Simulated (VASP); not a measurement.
# HCl in VASP: notebook

HCl is run at these levels: PBE+D3(BJ); tasks: single point, molecular dynamics.

Program: VASP 6.6.1. These are calculated values, not measurements. Logs are shortened: lines on timing, memory, paths and dates and some standing lists are left out, and cuts for length are marked.

## Step 1: The cell of the first run

The cell holds a disordered packing, 20 atoms: a = 7.990 Å, b = 7.990 Å, c = 7.990 Å, α = 90.00°, β = 90.00°, γ = 90.00°.

## Step 2: Single point, PBE+D3(BJ)

File INCAR:

```
ALGO = Normal ; EDIFF = 1E-6
ENCUT = 520 ; GGA = PE
ISIF = 2 ; ISMEAR = -1
IVDW = 12 ; LASPH = T
LCHARG = F ; LREAL = Auto
LWAVE = F ; NBANDS = 56
NELM = 100 ; PREC = Accurate
SIGMA = 0.02
```

File KPOINTS:

```
k-points
0
Gamma
  1 1 1
```

File POSCAR:

```
HCl
1.0
    7.9895700000      0.0000000000      0.0000000000
    0.0000000000      7.9895700000      0.0000000000
    0.0000000000      0.0000000000      7.9895700000
Cl H
10 10
Direct
    0.4320007209      0.1842026542      0.3575035953
    0.5279633322      0.7907934970      0.5196024317
    0.5676150281      0.4407496273      0.9588751335
    0.0886405651      0.9356198143      0.4744936211
    0.0591771522      0.5208790961      0.7011516264
    0.8682069248      0.8083413751      0.0509038659
    0.9267457448      0.2615660167      0.2516906417
    0.3138591939      0.7829958308      0.0686394887
    0.1620362548      0.1685822892      0.8924635494
    0.7914693782      0.1395444311      0.6885977593
    0.5451983023      0.2779999424      0.3018184959
    0.5448979107      0.9379979148      0.5900317539
    0.6231749644      0.3627479326      0.8324978691
   -0.0442827336      0.9531051108      0.3810467898
    0.0504657948      0.6775083014      0.6399217980
    0.7062833169      0.7662489971      0.0693779515
    0.9017631737      0.2745829876      0.0930713418
    0.3232213999      0.8816744831      0.2044165080
    0.2201119710      0.0218409752      0.9363582771
    0.9340052093      0.2055304603      0.7494896471
```

Potentials or basis: VASP PAW PBE potentials, release 64 (Cl, H).

Run with:

```
$ cat potpaw_PBE.64/Cl/POTCAR potpaw_PBE.64/H/POTCAR > POTCAR
$ mpirun -np 1 vasp_gam > vasp.out
```

OUTCAR:

```text
EDIFF = 1E-6
   ENCUT = 520
   GGA = PE
   ISIF = 2
   ISMEAR = -1
   IVDW = 12
   LASPH = T
   LREAL = Auto
   NELM = 100
   PREC = Accurate
 IVDW          = 12

 ion  position               nearest neighbor table
   1  0.432  0.184  0.358-  11 1.26
   2  0.528  0.791  0.520-  12 1.31
   3  0.568  0.441  0.959-  13 1.27
   4  0.089  0.936  0.474-  14 1.31
   5  0.059  0.521  0.701-  15 1.35
   6  0.868  0.808  0.051-  16 1.34
[... 12 lines left out ...]
  19  0.220  0.022  0.936-   9 1.31
  20  0.934  0.206  0.749-  10 1.35

  LATTYP: Found a simple cubic cell.
 ALAT       =     7.9895700000

  Lattice vectors:

 A1 = (   7.9895700000,   0.0000000000,   0.0000000000)
 A2 = (   0.0000000000,   7.9895700000,   0.0000000000)
 A3 = (   0.0000000000,   0.0000000000,   7.9895700000)

Analysis of symmetry for initial positions (statically):
=====================================================================
 Subroutine PRICEL returns:
 Original cell was already a primitive cell.

 Routine SETGRP: Setting up the symmetry group for a
 simple cubic supercell.

 Subroutine GETGRP returns: Found  1 space group operations
 (whereof  1 operations were pure point group operations)
 out of a pool of 48 trial point group operations.

The static configuration has the point symmetry C_1 .

Analysis of symmetry for dynamics (positions and initial velocities):
=====================================================================
 Subroutine PRICEL returns:
 Original cell was already a primitive cell.

 Routine SETGRP: Setting up the symmetry group for a
 simple cubic supercell.

 Subroutine GETGRP returns: Found  1 space group operations
 (whereof  1 operations were pure point group operations)
 out of a pool of 48 trial point group operations.

The dynamic configuration has the point symmetry C_1 .

 Subroutine INISYM returns: Found  1 space group operations
 (whereof  1 operations are pure point group operations),
 and found     1 'primitive' translations

----------------------------------------------------------------------------------------

                                     Primitive cell

  volume of cell :     510.0000

  direct lattice vectors                    reciprocal lattice vectors
     7.989570000  0.000000000  0.000000000     0.125163181  0.000000000  0.000000000
     0.000000000  7.989570000  0.000000000     0.000000000  0.125163181  0.000000000
     0.000000000  0.000000000  7.989570000     0.000000000  0.000000000  0.125163181

  length of vectors
     7.989570000  7.989570000  7.989570000     0.125163181  0.125163181  0.125163181

  position of ions in fractional coordinates (direct lattice)
     0.432000721  0.184202654  0.357503595
     0.527963332  0.790793497  0.519602432
     0.567615028  0.440749627  0.958875134
     0.088640565  0.935619814  0.474493621
     0.059177152  0.520879096  0.701151626
     0.868206925  0.808341375  0.050903866
[... 12 lines left out ...]
     0.220111971  0.021840975  0.936358277
     0.934005209  0.205530460  0.749489647

  ion indices of the primitive-cell ions
   primitive index   ion index
                 1           1
                 2           2
                 3           3
                 4           4
                 5           5
                 6           6
[... 12 lines left out ...]
                19          19
                20          20

----------------------------------------------------------------------------------------

 KPOINTS: k-points

Automatic generation of k-mesh.
 Grid dimensions read from file:
 generate k-points for:    1    1    1

 Generating k-lattice:

  Cartesian coordinates                     Fractional coordinates (reciprocal lattice)
     0.125163181  0.000000000  0.000000000     1.000000000  0.000000000  0.000000000
     0.000000000  0.125163181  0.000000000     0.000000000  1.000000000  0.000000000
     0.000000000  0.000000000  0.125163181     0.000000000  0.000000000  1.000000000

  Length of vectors
     0.125163181  0.125163181  0.125163181

  Shift w.r.t. Gamma in fractional coordinates (k-lattice)
     0.000000000  0.000000000  0.000000000

 Subroutine IBZKPT returns following result:
 ===========================================

 Found      1 irreducible k-points:

 Following reciprocal coordinates:
            Coordinates               Weight
  0.000000  0.000000  0.000000      1.000000
   k-points           NKPTS =      1   k-points in BZ     NKDIM =      1   number of bands    NBANDS=     56
   number of dos      NEDOS =    301   number of ions     NIONS =     20
   total plane-waves  NPLWV = 216000
   dimension x,y,z NGX =    60 NGY =   60 NGZ =   60
   dimension x,y,z NGXF=   120 NGYF=  120 NGZF=  120
   ions per type =              10  10
   NGX,Y,Z   is equivalent  to a cutoff of  12.48, 12.48, 12.48 a.u.
   NGXF,Y,Z  is equivalent  to a cutoff of  24.97, 24.97, 24.97 a.u.
 SYSTEM =  unknown system
   PREC   = accura    normal or accurate (medium, high low for compatibility)
   ISTART =      0    job   : 0-new  1-cont  2-samecut
   ICHARG =      2    charge: 1-file 2-atom 10-const
   ISPIN  =      1    spin polarized calculation?
   LNONCOLLINEAR =      F non collinear calculations
   LSORBIT =      F    spin-orbit coupling
   LASPH  =      T    aspherical Exc in radial PAW
   ENCUT  =  520.0 eV  38.22 Ry    6.18 a.u.  14.86 14.86 14.86*2*pi/ulx,y,z
   NELM   =    100;   NELMIN=  2; NELMDL= -5     # of ELM steps
   EDIFF  = 0.1E-05   stopping-criterion for ELM
   LREAL  =      T    real-space projection
   EDIFFG = 0.1E-04   stopping-criterion for IOM
   NSW    =      0    number of steps for IOM
   IBRION =     -1    ionic relax: 0-MD 1-quasi-New 2-CG
   NFREE  =      0    steps in history (QN), initial steepest desc. (CG)
   ISIF   =      2    stress and relaxation
   ISYM   =      2    0-nonsym 1-usesym 2-fastsym
   POTIM  = 0.5000    time-step for ionic-motion
   TEBEG  =    0.0;   TEEND  =   0.0 temperature during run
   PSTRESS=    0.0 pullay stress
   NELECT =      80.0000    total number of electrons
   NUPDOWN=      -1.0000    fix difference up-down
   EMIN   =  10.00;   EMAX   =-10.00  energy-range for DOS
   EFERMI =   0.00;   METHOD = LEGACY
   ISMEAR =    -1;   SIGMA  =   0.02  broadening in eV -4-tet -1-fermi 0-gaus
   EFERMI_NEDOS =   21; number of points for ismear=-14 and -15
   IALGO  =     38    algorithm
   IMIX   =      4    mixing-type and parameters
     AMIX     =   0.40;   BMIX     =  1.00
     AMIX_MAG =   1.60;   BMIX_MAG =  1.00
  volume/ion in A,a.u.               =      25.50       172.08
  Fermi-wavevector in a.u.,A,eV,Ry     =   0.882907  1.668452 10.606068  0.779524
  Thomas-Fermi vector in A             =   2.003601
   LORBIT       =      0    0 simple, 1 ext, 2 COOP (PROOUT), +10 PAW based schemes
   GGA     = PE    functional components
   LHFCALC =     F    Hartree Fock is set to
   AEXX    =    0.0000 exact exchange contribution
   IVDW    =    12    specifies the selected vdW correction
   LEPSILON=     F    determine dielectric tensor
   LRPA    =     F    only Hartree local field effects (RPA)
 non-spin polarized calculation
  energy-cutoff  :      520.00
  volume of cell :      510.00
 maximum number of plane-waves:      6807
 NGX is ok and might be reduce to    60
   NGX = 29   NGY = 29   NGZ = 29

 number of electron      79.9999993 magnetization

 Free energy of the ion-electron system (eV)
  ---------------------------------------------------
  ext. energy  EPLUGINS =         0.00000000
  ---------------------------------------------------
  free energy    TOTEN  =       -61.15580798 eV

  energy without entropy =      -61.15580798  energy(sigma->0) =      -61.15580798

 E-fermi :  -3.1058     XC(G=0):  -6.1083

 val. band max:       -3.6301868718   @ k =   0.0000   0.0000   0.0000
 cond. band min:       1.5106637137   @ k =   0.0000   0.0000   0.0000
 fundamental gap:      5.1408505855
 Fermi energy:        -3.1057774861

 k-point     1 :       0.0000    0.0000    0.0000
  band No.  band energies     occupation
      1     -17.7518      2.00000
      2     -17.5280      2.00000
      3     -17.4733      2.00000
      4     -17.4340      2.00000
      5     -17.3386      2.00000
      6     -17.2628      2.00000
[... 44 lines left out ...]
     51       4.6895      0.00000
     52       4.9552      0.00000
 [bands above 52 left out]

------------------------ aborting loop because EDIFF is reached ----------------------------------------

 Edisp (eV)   -1.24099

 E8    (eV) :    -0.3699

  FORCE on cell =-STRESS in cart. coord.  units (eV):
  Direction    XX          YY          ZZ          XY          YZ          ZX
  --------------------------------------------------------------------------------------
  -------------------------------------------------------------------------------------
  Total      -0.75930    -2.07270    -0.65397    -0.68077    -0.50408    -1.18002
  in kB      -2.38535    -6.51143    -2.05446    -2.13865    -1.58358    -3.70708
  external pressure =       -3.65 kB  Pullay stress =        0.00 kB

 VOLUME and BASIS-vectors are now :
 -----------------------------------------------------------------------------
  energy-cutoff  :      520.00
  volume of cell :      510.00
      direct lattice vectors                 reciprocal lattice vectors
     7.989570000  0.000000000  0.000000000     0.125163181  0.000000000  0.000000000
     0.000000000  7.989570000  0.000000000     0.000000000  0.125163181  0.000000000
     0.000000000  0.000000000  7.989570000     0.000000000  0.000000000  0.125163181

 POSITION                                       TOTAL-FORCE (eV/Angst)
 -----------------------------------------------------------------------------------
      3.45150      1.47170      2.85630        -0.820305     -0.482983      0.390218
      4.21820      6.31810      4.15140         0.090944      0.409404      0.380474
      4.53500      3.52140      7.66100        -0.333206      0.417066      0.669277
      0.70820      7.47520      3.79100        -0.124709     -0.235191     -0.216508
      0.47280      4.16160      5.60190         0.028203      1.264063     -0.462787
      6.93660      6.45830      0.40670        -1.569981     -0.351007      0.245497
[... 12 lines left out ...]
      1.75860      0.17450      7.48110        -0.180421     -0.043569     -0.008012
      7.46230      1.64210      5.98810        -0.921302     -0.718570     -0.425484
 -----------------------------------------------------------------------------------
    total drift:                               -0.000386      0.001973      0.000181

  FREE ENERGIE OF THE ION-ELECTRON SYSTEM (eV)
  ---------------------------------------------------
  free  energy   TOTEN  =       -62.3967944800 eV

  energy  without entropy=      -62.3967944800  energy(sigma->0) =      -62.39679448
```

It took 21 s on 1 thread of AMD EPYC 9R45 (Zen 5), shared host; peak memory 0.42 GiB.

Results:

| Quantity | Value |
| --- | --- |
| Free energy | -62.3968 eV |
| Pressure | -0.4 GPa |
| Largest force | 1.627 eV/Å |
| Dispersion energy per atom | -0.062 eV |

Forces in eV/Å, atoms in the order of the input:
```
Cl  -0.820 -0.483  0.390
Cl   0.091  0.409  0.380
Cl  -0.333  0.417  0.669
Cl  -0.125 -0.235 -0.217
Cl   0.028  1.264 -0.463
Cl  -1.570 -0.351  0.245
Cl  -0.180  0.207  0.022
Cl   0.124  0.840  0.961
Cl   0.528  0.083  0.058
Cl   0.471  0.674  0.372
H    0.825  0.563 -0.429
H   -0.065 -0.612 -0.343
H    0.371 -0.470 -0.677
H    0.337 -0.051  0.174
H    0.008 -1.111  0.357
H    1.482  0.360 -0.221
H    0.001 -0.012  0.074
H   -0.071 -0.729 -0.920
H   -0.180 -0.044 -0.008
H   -0.921 -0.719 -0.425
```

Levels at points of the mesh, in eV from the Fermi level:
```
           k point  band 36  band 37  band 38  band 39  band 40  band 41  band 42  band 43  band 44  band 45
(0.00, 0.00, 0.00)    -0.73    -0.71    -0.64    -0.57    -0.52     4.62     5.59     5.87     6.03     6.24
```

Caveat: the k points lie up to 0.79 Å⁻¹ apart.

[end of part 1 of 3]
